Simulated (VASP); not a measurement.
# VASP 6.6.1 run: KTaO₃

INCAR

```
IBRION = -1
NSW = 0
LWAVE = .FALSE.
LREAL = .FALSE.
NELM = 51
NBANDS = 27
LASPH = .TRUE.
LCHARG = .FALSE.
ISIF = 2
ENCUT = 120
SIGMA = 0.01
PREC = Accurate
GGA = CA
EDIFF = 1E-7
ISMEAR = 0
```

KPOINTS

```
KPOINTS created by Atomic Simulation Environment
0
Gamma
6 6 6
0 0 0
```

POSCAR

```
K  Ta O
 1.0000000000000000
     3.9901311115727016    0.0000000000000000    0.0000000000000000
     0.0000000000000000    3.9901311115727016    0.0000000000000000
     0.0000000000000000    0.0000000000000000    3.9901311115727016
 K   Ta  O
   1   1   3
Cartesian
 -0.0000000000000000 -0.0000000000000000 -0.0000000000000000
  1.9950655557863506  1.9950655557863506  1.9950655557863506
  1.9950655557863506  1.9950655557863506  0.0000000000000000
  1.9950655557863506 -0.0000000000000000  1.9950655557863506
  0.0000000000000000  1.9950655557863506  1.9950655557863506
```

The recommended LDA PAW datasets give the neutral cell 38 valence electrons.

Command

```
mpirun -np 1 vasp_std
```

OSZICAR

```
N       E                     dE             d eps       ncg     rms          rms(c)
DAV:   1     0.475212225736E+02    0.47521E+02   -0.89334E+03  1283   0.473E+02
DAV:   2    -0.613346989970E+02   -0.10886E+03   -0.10703E+03  1291   0.168E+02
DAV:   3    -0.635447147778E+02   -0.22100E+01   -0.22046E+01  1376   0.233E+01
DAV:   4    -0.635561338809E+02   -0.11419E-01   -0.11416E-01  1339   0.161E+00
DAV:   5    -0.635562694650E+02   -0.13558E-03   -0.13558E-03  1289   0.149E-01    0.101E+02
DAV:   6    -0.479706776091E+02    0.15586E+02   -0.14676E+01  1348   0.187E+01    0.550E+01
DAV:   7    -0.441416315186E+02    0.38290E+01   -0.72973E+00  1313   0.165E+01    0.332E+00
DAV:   8    -0.441014103997E+02    0.40221E-01   -0.17295E-01  1294   0.213E+00    0.976E-01
DAV:   9    -0.440907973767E+02    0.10613E-01   -0.35584E-02  1362   0.961E-01    0.418E-01
DAV:  10    -0.440905791361E+02    0.21824E-03   -0.19255E-03  1311   0.226E-01    0.133E-01
DAV:  11    -0.440905386782E+02    0.40458E-04   -0.10239E-04  1410   0.483E-02    0.118E-02
DAV:  12    -0.440905354197E+02    0.32585E-05   -0.83975E-06  1320   0.131E-02    0.320E-03
DAV:  13    -0.440905350140E+02    0.40567E-06   -0.11590E-06  1354   0.517E-03    0.169E-03
DAV:  14    -0.440905350187E+02   -0.46912E-08   -0.44936E-08   884   0.107E-03
   1 F= -.44090535E+02 E0= -.44090535E+02  d E =-.277750E-13
```

It converged. Results: gap between bands v and c on the k mesh 1.46 eV; least direct gap on the k mesh 3.07 eV; pressure -447.3 GPa. Band v is the last that the valence electrons fill when counted band by band, and c is the next.

Task: Why shouldn't this run be trusted?

Result: Cutoff far too low. On sound settings LDA gives a gap of 2.02 eV on its mesh and a pressure of -4.7 GPa for the intended cell. This run's energy (σ→0) differs from it by 190 meV an atom.

Run time: the VASP run behind this (5 atoms in its input) took 2.1 s on one MPI rank of Intel Xeon 6975P-C. The host was shared with other jobs, which can slow a run.
